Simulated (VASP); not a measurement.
All values below come from PBE GGA, VASP's PBE PAW potentials (set 64) (plane waves; VASP).

Input for VASP

INCAR:
```
ALGO = Normal
EDIFF = 1E-6
EDIFFG = -0.02
ENCUT = 620
GGA = PE
IBRION = 2
ISIF = 3
ISMEAR = 1
LASPH = .True.
LCHARG = .False.
LREAL = .False.
LWAVE = .False.
NELM = 100
NSW = 40
PREC = Accurate
PSTRESS = 200
SIGMA = 0.1
SYSTEM = Li
```

File KPOINTS:
```
Automatic mesh
0
Gamma
18 18 18
0 0 0
```

File POSCAR:
```
Li
1
   -1.4208921643     1.4208921643     1.4208921643
    1.4208921643    -1.4208921643     1.4208921643
    1.4208921643     1.4208921643    -1.4208921643
Li
1
Direct
  1.0000000000   0.0000000000   1.0000000000
```

POTCAR, in this order: Li_sv (PBE.64 set). Program: vasp_std.

Problem. Estimate the energy per atom (σ→0, without the PV term) and band gap (on the k-mesh).

Solution. 
The energy per atom (σ→0) comes out as -1.532 eV/atom and the band gap (on the k-mesh) is none (metal, semimetal or under 0.01 eV). The pressure ends at 20.20 GPa, close to the 20 GPa that PSTRESS sets.

OSZICAR:
```
...
DAV:   3    -0.152121571600E+01   -0.11662E+00   -0.11530E+00  2335   0.899E+00
DAV:   4    -0.152234645748E+01   -0.11307E-02   -0.11307E-02  2635   0.931E-01
DAV:   5    -0.152235375234E+01   -0.72949E-05   -0.72948E-05  2415   0.511E-02    0.734E-01
DAV:   6    -0.152833154936E+01   -0.59778E-02   -0.15206E-03  2480   0.295E-01    0.472E-01
DAV:   7    -0.153272680888E+01   -0.43953E-02   -0.47631E-03  2130   0.519E-01    0.332E-02
DAV:   8    -0.153272614670E+01    0.66218E-06   -0.58698E-05  2200   0.921E-02    0.894E-03
DAV:   9    -0.153272576564E+01    0.38105E-06   -0.46611E-06  2385   0.299E-02
   1 F= -.10033088E+00 E0= -.10002399E+00  d E =-.100331E+00
```

The compound is Li in the bcc structure. It was relaxed first under an external pressure of 20 GPa. F and E0 in the last line of OSZICAR include the PV term, so they lie well above the energy given in the solution.
